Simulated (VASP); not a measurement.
ZrTaO4, 12 atoms in the cell. The structure is monoclinic, space group P2_1 (No. 4). The conventional cell has a = 5.138 Å, b = 5.146 Å, c = 5.352 Å, α = 90.00°, β = 102.12°, γ = 90.00°. Around Zr (site symmetry 1) lie 7 O at 2.09 to 2.25 Å. Ta (site symmetry 1) is surrounded by 7 O at 2.03 to 2.21 Å. O (site symmetry 1) has 1 Ta at 2.03 Å and 2 Zr at 2.09 Å as nearest neighbours. O (site symmetry 1) is surrounded by 2 Ta at 2.17 to 2.21 Å and 2 Zr at 2.19 to 2.21 Å. O (site symmetry 1) is surrounded by 2 Ta at 2.03 to 2.05 Å and 1 Zr at 2.16 Å. O (site symmetry 1) is surrounded by 2 Ta at 2.13 to 2.18 Å and 2 Zr at 2.24 to 2.25 Å. The cell was built by a generator and needn't be a form met in nature.

```yaml
Program: VASP 6.6.1
Task: relaxation of cell and atoms
Functional: PBE
Potentials_or_basis: VASP PAW PBE potentials, release 64 (Zr_sv, Ta_pv, O)
Cutoff: 520 eV
k_mesh: 6 × 6 × 6
Occupations: gaussian, width 0.1 eV
Spin: no spin polarisation
Further_INCAR_settings: ALGO = Normal; EDIFF = 1e-06; IBRION = 2; EDIFFG = -0.01; NSW = 90; ISIF = 3
```

Potentials or basis: VASP PAW PBE potentials, release 64 (Zr_sv, Ta_pv, O).

Launch:

```sh
$ cat potpaw_PBE.64/Zr_sv/POTCAR potpaw_PBE.64/Ta_pv/POTCAR potpaw_PBE.64/O/POTCAR > POTCAR
$ mpirun -np 8 vasp_std > vasp.out
```

Hardware: 8 MPI ranks on Intel(R) Xeon(R) Platinum 8559C (Emerald Rapids) (shared host).

Problem. How long does it take, and how much memory?

Solution. It took 5.3 min on 8 MPI ranks on Intel(R) Xeon(R) Platinum 8559C (Emerald Rapids) (shared host), peak memory 0.63 GiB a rank. Counts: scf iterations 84, k points 80, ion steps 14.
